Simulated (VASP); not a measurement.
# Converging a slab model of Au(110)

Wanted: the error that each setting leaves in the work function or ionisation potential of Au(110).

Program: VASP 6.6.1. Level of theory: PBE; plane waves and PAW (Au), in the first sound run; inputs show where later runs differ. Results are calculated unless marked as measured.

**1. The structure**

The cell holds 7 atoms: 7 Au. Cell: a = 4.080 Å, b = 2.885 Å, c = 26.655 Å, α = 90.0°, β = 90.0°, γ = 90.0°. Vacuum lies along c.

Coordinates:

```xyz
7
Lattice="4.0800 0.0000 0.0000 0.0000 2.8850 0.0000 0.0000 0.0000 26.6550" Properties=species:S:1:pos:R:3
Au    0.0000    0.0000    9.0000
Au    2.0400    1.4425   10.4425
Au    0.0000    0.0000   11.8850
Au    2.0400    1.4425   13.3275
Au    0.0000    0.0000   14.7700
Au    2.0400    1.4425   16.2125
Au    0.0000    0.0000   17.6550
```

**2. The base run**

The base run sets the number that all others are held against.

INCAR reads:

```
SYSTEM = Au
PREC = Normal
ENCUT = 350
EDIFF = 1E-06
NELM = 120
ISMEAR = 1
SIGMA = 0.1
LREAL = .FALSE.
ALGO = Normal
GGA = PE
NBANDS = 47
LORBIT = 11
LWAVE = .FALSE.
LCHARG = .FALSE.
KPAR = 4
IDIPOL = 3
LDIPOL = .TRUE.
DIPOL = 0.5 0.5 0.5
LVHAR = .TRUE.
LVACPOTAV = .TRUE.
NEDOS = 1500
```

POSCAR reads:

```
Au
1.0
    4.0800000000      0.0000000000      0.0000000000
    0.0000000000      2.8849956672      0.0000000000
    0.0000000000      0.0000000000     26.6549870017
Au
7
Direct
    0.0000000000      0.0000000000      0.3376478855
    0.5000000000      0.5000000000      0.3917652570
    0.0000000000      0.0000000000      0.4458826285
    0.5000000000      0.5000000000      0.5000000000
    0.0000000000      0.0000000000      0.5541173715
    0.5000000000      0.5000000000      0.6082347430
    0.0000000000      0.0000000000      0.6623521145
```

KPOINTS reads:

```
Automatic mesh
0
Gamma
6 9 1
0 0 0
```

The projector-augmented-wave data sets are Au (PBE family, release 64).

The run is started by

```sh
mpirun -np 4 vasp_std
```

What it wrote:

```text
[banner, memory and clock lines left out]
running    4 mpi-ranks, on    1 nodes
 distrk:  each k-point on    1 cores,    4 groups
 distr:  one band on    1 cores,    1 groups

 POSCAR found type information on POSCAR Au
 POSCAR found :  1 types and       7 ions
 LDA part: xc-table for (Slater+PW92), standard interpolation
 POSCAR, INCAR and KPOINTS ok, starting setup
 FFT: planning ... GRIDC
 FFT: planning ... GRID_SOFT
 FFT: planning ... GRID
 WAVECAR not read
 entering main loop
       N       E                     dE             d eps       ncg     rms          rms(c)
DAV:   1     0.447232982818E+03    0.44723E+03   -0.28134E+04  1888   0.102E+03
DAV:   2     0.226029472959E+00   -0.44701E+03   -0.41972E+03  2312   0.248E+02
DAV:   3    -0.223983621627E+02   -0.22624E+02   -0.21574E+02  2136   0.537E+01
DAV:   4    -0.228812399271E+02   -0.48288E+00   -0.48147E+00  2277   0.809E+00
DAV:   5    -0.228930475063E+02   -0.11808E-01   -0.11794E-01  2181   0.123E+00    0.214E+01
DAV:   6    -0.212488843189E+02    0.16442E+01   -0.51533E+00  2100   0.149E+01    0.148E+01
DAV:   7    -0.212607715098E+02   -0.11887E-01   -0.17689E+00  2049   0.125E+01    0.446E+00
DAV:   8    -0.211244529272E+02    0.13632E+00   -0.94113E-01  1965   0.121E+01    0.208E+00
DAV:   9    -0.210995531622E+02    0.24900E-01   -0.10157E-01  2119   0.299E+00    0.358E-01
DAV:  10    -0.210988788596E+02    0.67430E-03   -0.88151E-03  2165   0.634E-01    0.153E-01
DAV:  11    -0.210988518448E+02    0.27015E-04   -0.49139E-04  2138   0.146E-01    0.845E-02
DAV:  12    -0.210988926256E+02   -0.40781E-04   -0.18189E-04  2087   0.914E-02    0.322E-02
DAV:  13    -0.210988897933E+02    0.28324E-05   -0.32850E-05  2123   0.383E-02    0.835E-03
DAV:  14    -0.210988949517E+02   -0.51584E-05   -0.24528E-06  1552   0.106E-02    0.357E-03
DAV:  15    -0.210988974385E+02   -0.24868E-05   -0.36058E-07  1289   0.450E-03    0.207E-03
DAV:  16    -0.210988999625E+02   -0.25241E-05   -0.20004E-07  1255   0.380E-03    0.112E-03
DAV:  17    -0.210989021730E+02   -0.22105E-05   -0.59980E-08  1150   0.141E-03    0.379E-04
DAV:  18    -0.210989047288E+02   -0.25558E-05   -0.41694E-08  1129   0.105E-03    0.300E-04
DAV:  19    -0.210989062593E+02   -0.15305E-05   -0.22975E-08  1152   0.690E-04    0.230E-04
DAV:  20    -0.210989069640E+02   -0.70467E-06   -0.12886E-08  1206   0.505E-04
|                                                                             |
|           W    W    AA    RRRRR   N    N  II  N    N   GGGG   !!!           |
|           W    W   A  A   R    R  NN   N  II  NN   N  G    G  !!!           |
|           W    W  A    A  R    R  N N  N  II  N N  N  G       !!!           |
|           W WW W  AAAAAA  RRRRR   N  N N  II  N  N N  G  GGG   !            |
|           WW  WW  A    A  R   R   N   NN  II  N   NN  G    G                |
|           W    W  A    A  R    R  N    N  II  N    N   GGGG   !!!           |
|                                                                             |
|     Did not find any points to average over, which means that no vacuum     |
|     field-free region was found. Please increase the size of  your cell     |
|     in the dimension of the dipole correction to obtain accurate            |
|     workfunction values.                                                    |
|                                                                             |

   1 F= -.21098907E+02 E0= -.21097611E+02  d E =-.388828E-02
```

Wall time 57 s (4 MPI ranks of AMD EPYC 7R43, shared host); peak memory 0.92 GiB.

The logs omit lines about the potential files and the build; timing stands in the text.

From OUTCAR (step 2):

```text
ion  position               nearest neighbor table
   1  0.000  0.000  0.338-   2 2.88   2 2.88   2 2.88   2 2.88   3 2.88
   2  0.500  0.500  0.392-   3 2.88   3 2.88   3 2.88   3 2.88   1 2.88   1 2.88   1 2.88   1 2.88
                             4 2.88
   3  0.000  0.000  0.446-   2 2.88   4 2.88   2 2.88   4 2.88   2 2.88   4 2.88   2 2.88   4 2.88
                             5 2.88   1 2.88
   4  0.500  0.500  0.500-   3 2.88   5 2.88   3 2.88   5 2.88   3 2.88   5 2.88   3 2.88   5 2.88
                             2 2.88   6 2.88
   5  0.000  0.000  0.554-   4 2.88   6 2.88   4 2.88   6 2.88   4 2.88   6 2.88   4 2.88   6 2.88
                             3 2.88   7 2.88
   6  0.500  0.500  0.608-   5 2.88   5 2.88   5 2.88   5 2.88   7 2.88   7 2.88   7 2.88   7 2.88
                             4 2.88
   7  0.000  0.000  0.662-   6 2.88   6 2.88   6 2.88   6 2.88   5 2.88

  LATTYP: Found a simple orthorhombic cell.
 ALAT       =     2.8849956672
 B/A-ratio  =     1.4142135624
 C/A-ratio  =     9.2391774812

 Subroutine GETGRP returns: Found  8 space group operations
 (whereof  8 operations were pure point group operations)

The static configuration has the point symmetry D_2h.

 Found     20 irreducible k-points:

   k-points           NKPTS =     20   k-points in BZ     NKDIM =     20   number of bands    NBANDS=     47

   dimension x,y,z NGX =    20 NGY =   14 NGZ =  126
   dimension x,y,z NGXF=    40 NGYF=   28 NGZF=  252

   ENCUT  =  350.0 eV  25.72 Ry    5.07 a.u.   6.22  4.40 40.66*2*pi/ulx,y,z

   NELECT =      77.0000    total number of electrons

 k-points in reciprocal lattice and weights: Automatic mesh
   0.00000000  0.00000000  0.00000000       0.019
   0.16666667  0.00000000  0.00000000       0.037
   0.33333333  0.00000000  0.00000000       0.037
   0.50000000  0.00000000  0.00000000       0.019
   0.00000000  0.11111111  0.00000000       0.037
   0.16666667  0.11111111  0.00000000       0.074
   0.33333333  0.11111111  0.00000000       0.074
   0.50000000  0.11111111  0.00000000       0.037
   0.00000000  0.22222222  0.00000000       0.037
[...]
0.33333333  0.44444444  0.00000000       0.074
   0.50000000  0.44444444  0.00000000       0.037

 dipolmoment           0.000000      0.000000     -0.000000 electrons x Angstroem

 average (electrostatic) potential at core
       1 -72.3760       2 -72.9895       3 -73.1061       4 -73.2208       5 -73.1061
       6 -72.9895       7 -72.3760

 E-fermi :   0.4519

 k-point     1 :       0.0000    0.0000    0.0000
  band No.  band energies     occupation
    ...
     35      -1.4951      2.00000
     36      -1.4631      2.00000
     37      -1.2517      2.00000
     38      -1.1198      2.00000
     39      -0.6788      2.00000
     40       0.8687     -0.00000
     41       2.5176      0.00000
     42       2.9019      0.00000
     43       4.6236      0.00000
     44       4.6498      0.00000
    ...

 k-point     2 :       0.1667    0.0000    0.0000
  band No.  band energies     occupation
    ...
     35      -1.5304      2.00000
     36      -1.4705      2.00000
     37      -1.2617      2.00000
     38      -1.2310      2.00000
     39      -0.6385      2.00000
     40       0.6793     -0.00600
     41       1.1448     -0.00000
     42       2.4466     -0.00000
     43       3.2910      0.00000
     44       4.4365      0.00000
    ...

 k-point     3 :       0.3333    0.0000    0.0000
  band No.  band energies     occupation
    ...
     37      -1.3116      2.00000
     38      -1.2985      2.00000
     39      -1.1996      2.00000
     40      -0.5182      2.00000
     41       0.2876      2.04212
     42       1.5593     -0.00000
     43       1.6440     -0.00000
     44       2.7044      0.00000
     45       5.1138      0.00000
     46       5.8967      0.00000
    ...

  Total        1.5103633      1.0545990      3.1946392      0.0000000      0.0000000      0.0000000
  in kB        7.7127312      5.3853527     16.3135545      0.0000000      0.0000000      0.0000000
  external PRESSURE =       9.8038794 kB  Pullay stress =       0.0000000 kB

  energy-cutoff  :      350.00
  volume of cell :      313.75
      direct lattice vectors                 reciprocal lattice vectors
     4.080000000  0.000000000  0.000000000     0.245098039  0.000000000  0.000000000
     0.000000000  2.884995667  0.000000000     0.000000000  0.346620971  0.000000000
     0.000000000  0.000000000 26.654987002     0.000000000  0.000000000  0.037516432

 POSITION                                       TOTAL-FORCE (eV/Angst)
 -----------------------------------------------------------------------------------
      0.00000      0.00000      9.00000        -0.000000      0.000000      0.002494
      2.04000      1.44250     10.44250         0.000000     -0.000000     -0.652252
      0.00000      0.00000     11.88500         0.000000     -0.000000     -0.016160
      2.04000      1.44250     13.32749         0.000000     -0.000000      0.000000
      0.00000      0.00000     14.76999         0.000000      0.000000      0.016160
      2.04000      1.44250     16.21249         0.000000     -0.000000      0.652252
      0.00000      0.00000     17.65499        -0.000000     -0.000000     -0.002494
 -----------------------------------------------------------------------------------
    total drift:                               -0.000000      0.000000      0.000000

  FREE ENERGIE OF THE ION-ELECTRON SYSTEM (eV)
  ---------------------------------------------------
  free  energy   TOTEN  =       -21.0989069640 eV

  energy  without entropy=      -21.0950186886  energy(sigma->0) =      -21.09761087

 vacuum level on the upper side and lower side of the slab         5.433         5.433

 total charge
# of ion       s       p       d       tot
------------------------------------------
    1        0.557   0.207   8.804   9.568
    2        0.533   0.332   8.758   9.623
    3        0.535   0.353   8.772   9.660
    4        0.533   0.362   8.759   9.653
    5        0.535   0.353   8.772   9.660
    6        0.533   0.332   8.758   9.623
    7        0.557   0.207   8.804   9.568
--------------------------------------------------
tot          3.784   2.146  61.425  67.355

[... 3 further parts left out ...]
```

This run has no spin polarisation. Its electron count is odd, so without a moment it is a metal by construction.

This step gave:

- electronic cycles: 20
- electrons: 77
- free energy (TOTEN): -21.10 eV
- energy at zero smearing: -21.10 eV
- Fermi energy: 0.4519 eV
- labelled metallic, from the levels on this mesh: yes
- dipole moment: 0, 0, 0 e·Å
- vacuum levels: 5.433, 5.433 eV
- work functions of the upper and lower face: 4.981, 4.981 eV
- highest filled level below the vacuum: 4.981 eV

The planar average of the electrostatic potential oscillates, so the rows of the table below give means over windows of 1.48 Å about each position, cut where the curve ends. Its maxima inside the range that stand out by 2 % of the span (Å: eV): 9.7: -7.48, 11.2: -7.92, 12.6: -7.96, 14.1: -7.96, 15.4: -7.92, 16.9: -7.48. Its minima: 9.1: -10.2, 10.5: -11.0, 11.8: -11.1, 13.3: -11.2, 14.8: -11.1, 16.2: -11.0, 17.6: -10.2.

Zero at the Fermi level. Table of planar average of the electrostatic potential by height; means over each step:

| height (Å) | planar average of the electrostatic potential (eV) |
| --- | --- |
| 0.74 | 4.98 |
| 2.22 | 4.98 |
| 3.70 | 4.98 |
| 5.18 | 4.98 |
| 6.66 | 4.88 |
| 8.14 | -0.790 |
| 9.62 | -8.99 |
| 11.10 | -9.48 |
| 12.58 | -9.56 |
| 14.06 | -9.56 |
| 15.54 | -9.48 |
| 17.02 | -9.01 |
| 18.50 | -0.935 |
| 19.98 | 4.87 |
| 21.46 | 4.98 |
| 22.94 | 4.98 |
| 24.42 | 4.98 |
| 25.90 | 4.98 |

Density of states in the PAW spheres, an atom over height of the layer and energy from the Fermi level.

Values in states/eV, 22 rows by 7 columns, each cell a mean:
```
0.26 0.23 0.20 0.18 0.20 0.23 0.26
0.23 0.23 0.22 0.23 0.22 0.23 0.23
0.21 0.17 0.17 0.10 0.17 0.17 0.21
0.31 0.30 0.36 0.27 0.36 0.30 0.31
0.25 0.22 0.28 0.21 0.28 0.22 0.25
0.93 0.75 0.76 0.51 0.76 0.75 0.93
3.27 2.77 2.20 1.95 2.20 2.77 3.27
3.22 1.99 1.51 2.20 1.51 1.99 3.22
2.81 1.28 1.68 1.53 1.68 1.28 2.81
2.66 1.74 1.89 1.70 1.89 1.74 2.66
2.24 1.62 1.57 1.36 1.57 1.62 2.24
2.08 1.72 1.75 1.44 1.75 1.72 2.08
1.87 2.35 2.29 2.52 2.29 2.35 1.87
1.56 2.37 2.02 2.32 2.02 2.37 1.56
0.86 1.69 1.34 1.56 1.34 1.69 0.86
0.60 1.53 1.29 1.30 1.29 1.53 0.60
0.65 1.49 1.48 1.20 1.48 1.49 0.65
0.33 1.06 1.76 1.80 1.76 1.06 0.33
0.20 0.69 1.10 1.35 1.10 0.69 0.20
0.09 0.31 0.51 0.62 0.51 0.31 0.09
0.04 0.13 0.20 0.21 0.20 0.13 0.04
0.04 0.10 0.10 0.06 0.10 0.10 0.04
```
Columns: height of the layer (Å) from 9 to 17.7; rows upwards: energy from the Fermi level (eV) from -7.9 to 0.5.

Force by atom:

| atom | x (eV/Å) | y (eV/Å) | z (eV/Å) | size |
| --- | --- | --- | --- | --- |
| Au1 | 0.000 | 0.000 | 0.002 | 0.002 |
| Au2 | 0.000 | 0.000 | -0.652 | 0.652 |
| Au3 | 0.000 | 0.000 | -0.016 | 0.016 |
| Au4 | 0.000 | 0.000 | 0.000 | 0.000 |
| Au5 | 0.000 | 0.000 | 0.016 | 0.016 |
| Au6 | 0.000 | 0.000 | 0.652 | 0.652 |
| Au7 | 0.000 | 0.000 | -0.002 | 0.002 |

The highest filled level lies 4.98 eV below the vacuum at the upper face.

Only the dipole across the slab is computed (IDIPOL = 3); zeros along the plane are no results.

The map of layer states is cut here 0.5 eV above the Fermi level, so it leaves out the states above that.

**3. Another mesh, mesh points along a 3, k-mesh 3×3×1**

The mesh decides how well the Fermi level or the band edge is found.

INCAR: that of step 2 with these lines changed.

```diff
@@ -14,3 +14,3 @@
 LCHARG = .FALSE.
-KPAR = 4
+NCORE = 4
 IDIPOL = 3
@@ -20,2 +20 @@
 LVACPOTAV = .TRUE.
-NEDOS = 1500
```

POSCAR is that of step 2.

KPOINTS reads:

```
Automatic mesh
0
Gamma
3 3 1
0 0 0
```

The run is started by

```sh
mpirun -np 4 vasp_std
```

What it wrote:

```text
[banner, memory and clock lines left out]
running    4 mpi-ranks, on    1 nodes
 distrk:  each k-point on    4 cores,    1 groups
 distr:  one band on    4 cores,    1 groups

 POSCAR found type information on POSCAR Au
 POSCAR found :  1 types and       7 ions
 LDA part: xc-table for (Slater+PW92), standard interpolation
 POSCAR, INCAR and KPOINTS ok, starting setup
 FFT: planning ... GRIDC
 FFT: planning ... GRID_SOFT
 FFT: planning ... GRID
 WAVECAR not read
 entering main loop
       N       E                     dE             d eps       ncg     rms          rms(c)
DAV:   1     0.444896292520E+03    0.44490E+03   -0.28426E+04   384   0.103E+03
DAV:   2    -0.267040041087E+00   -0.44516E+03   -0.41791E+03   443   0.246E+02
DAV:   3    -0.229252429401E+02   -0.22658E+02   -0.21664E+02   425   0.530E+01
DAV:   4    -0.234610253291E+02   -0.53578E+00   -0.53450E+00   465   0.849E+00
DAV:   5    -0.234754379719E+02   -0.14413E-01   -0.14407E-01   450   0.129E+00    0.208E+01
DAV:   6    -0.217507914604E+02    0.17246E+01   -0.55462E+00   411   0.163E+01    0.145E+01
DAV:   7    -0.217092328070E+02    0.41559E-01   -0.15084E+00   411   0.111E+01    0.440E+00
DAV:   8    -0.216137101547E+02    0.95523E-01   -0.61541E-01   405   0.951E+00    0.187E+00
DAV:   9    -0.215996966898E+02    0.14013E-01   -0.67764E-02   429   0.198E+00    0.311E-01
DAV:  10    -0.215990593133E+02    0.63738E-03   -0.47163E-03   435   0.540E-01    0.122E-01
DAV:  11    -0.215990911468E+02   -0.31833E-04   -0.30814E-04   434   0.973E-02    0.622E-02
DAV:  12    -0.215991040141E+02   -0.12867E-04   -0.12889E-04   411   0.864E-02    0.140E-02
DAV:  13    -0.215991068681E+02   -0.28540E-05   -0.95749E-06   450   0.200E-02    0.485E-03
DAV:  14    -0.215991143748E+02   -0.75067E-05   -0.20650E-06   298   0.118E-02    0.458E-03
DAV:  15    -0.215991236766E+02   -0.93017E-05   -0.96444E-07   283   0.397E-03    0.210E-03
DAV:  16    -0.215991356477E+02   -0.11971E-04   -0.11308E-06   276   0.473E-03    0.167E-03
DAV:  17    -0.215991441451E+02   -0.84974E-05   -0.65460E-07   290   0.328E-03    0.708E-04
DAV:  18    -0.215991475185E+02   -0.33734E-05   -0.16976E-07   290   0.151E-03    0.378E-04
DAV:  19    -0.215991495219E+02   -0.20033E-05   -0.75955E-08   274   0.985E-04    0.306E-04
DAV:  20    -0.215991504317E+02   -0.90980E-06   -0.28152E-08   274   0.703E-04
 [... a notice as in an earlier step ...]

   1 F= -.21599150E+02 E0= -.21596216E+02  d E =-.880437E-02
```

Elapsed: 16 s, on 4 MPI ranks; peak memory 0.36 GiB; 60 s of CPU time.

Parts of OUTCAR (step 3):

```text
The static configuration has the point symmetry D_2h.

 Found      4 irreducible k-points:

   k-points           NKPTS =      4   k-points in BZ     NKDIM =      4   number of bands    NBANDS=     47

   NELECT =      77.0000    total number of electrons

 E-fermi :   0.4504

 k-point     1 :       0.0000    0.0000    0.0000
  band No.  band energies     occupation
    ...
     35      -1.4614      2.00000
     36      -1.4350      2.00000
     37      -1.1676      2.00000
     38      -1.0797      2.00000
     39      -0.6755      2.00000
     40       0.8750     -0.00000
     41       2.5086      0.00000
     42       2.9032      0.00000
     43       4.6488      0.00000
     44       4.6583      0.00000
    ...

 k-point     2 :       0.3333    0.0000    0.0000
  band No.  band energies     occupation
    ...
     37      -1.2386      2.00000
     38      -1.2361      2.00000
     39      -1.1832      2.00000
     40      -0.5154      2.00000
     41       0.3145      2.06630
     42       1.5729     -0.00000
     43       1.6604     -0.00000
     44       2.7278      0.00000
     45       5.1082      0.00000
     46       5.8914      0.00000
    ...

  Total        0.5705874      1.1162916      1.9275562     -0.0000000      0.0000000      0.0000000
  in kB        2.9137274      5.7003883      9.8431439     -0.0000000      0.0000000      0.0000000
  external PRESSURE =       6.1524199 kB  Pullay stress =       0.0000000 kB

 POSITION                                       TOTAL-FORCE (eV/Angst)
 -----------------------------------------------------------------------------------
      0.00000      0.00000      9.00000         0.000000     -0.000000      0.318742
      2.04000      1.44250     10.44250         0.000000     -0.000000     -0.742150
      0.00000      0.00000     11.88500         0.000000      0.000000     -0.344273
      2.04000      1.44250     13.32749         0.000000     -0.000000      0.000000
      0.00000      0.00000     14.76999        -0.000000     -0.000000      0.344273
      2.04000      1.44250     16.21249         0.000000      0.000000      0.742150
      0.00000      0.00000     17.65499         0.000000     -0.000000     -0.318742
 -----------------------------------------------------------------------------------
    total drift:                               -0.000000      0.000000      0.000000

  FREE ENERGIE OF THE ION-ELECTRON SYSTEM (eV)
  ---------------------------------------------------
  free  energy   TOTEN  =       -21.5991504317 eV

  energy  without entropy=      -21.5903460576  energy(sigma->0) =      -21.59621564

 vacuum level on the upper side and lower side of the slab         5.417         5.417

 total charge
# of ion       s       p       d       tot
------------------------------------------
    1        0.531   0.219   8.822   9.572
    2        0.542   0.337   8.738   9.617
    3        0.543   0.349   8.766   9.658
    4        0.519   0.355   8.781   9.655
    5        0.543   0.349   8.766   9.658
    6        0.542   0.337   8.738   9.617
    7        0.531   0.219   8.822   9.572
--------------------------------------------------
tot          3.750   2.165  61.434  67.349

[... 7 parts as in an earlier step ...]

[... 4 further parts left out ...]
```

This step gave:

```
free energy (TOTEN)                        : -21.60 eV
energy at zero smearing                    : -21.60 eV
Fermi energy                               : 0.4504 eV
vacuum levels                              : 5.417, 5.417 eV
work functions of the upper and lower face : 4.967, 4.967 eV
highest filled level below the vacuum      : 4.967 eV
```

Force by atom:

| atom | x (eV/Å) | y (eV/Å) | z (eV/Å) | size |
| --- | --- | --- | --- | --- |
| Au1 | 0.000 | 0.000 | 0.319 | 0.319 |
| Au2 | 0.000 | 0.000 | -0.742 | 0.742 |
| Au3 | 0.000 | 0.000 | -0.344 | 0.344 |
| Au4 | 0.000 | 0.000 | 0.000 | 0.000 |
| Au5 | 0.000 | 0.000 | 0.344 | 0.344 |
| Au6 | 0.000 | 0.000 | 0.742 | 0.742 |
| Au7 | 0.000 | 0.000 | -0.319 | 0.319 |

Against the base run its depth below the vacuum changes by -0.01 eV and the energy by -71.2 meV an atom.

(Continued in part 2 of 5.)

[Lines on the potential files, build, host, timing and source positions are cut from VASP's logs without a mark.]

[Logs are printed without paths, hosts, clocks, repeated set-up lines and the standing remarks that a program may print on its own settings, such as how far it seeks lower states.]

[Hosts, paths, dates, database ids (printed as entryN), source tags and the programs' standing remarks are cut or masked in the printed files.]

[In band tables of VASP the shares of atoms and orbitals are scaled to a sum of 1 inside the atoms' spheres.]

[Runs that stopped without an error message from VASP are left out.]
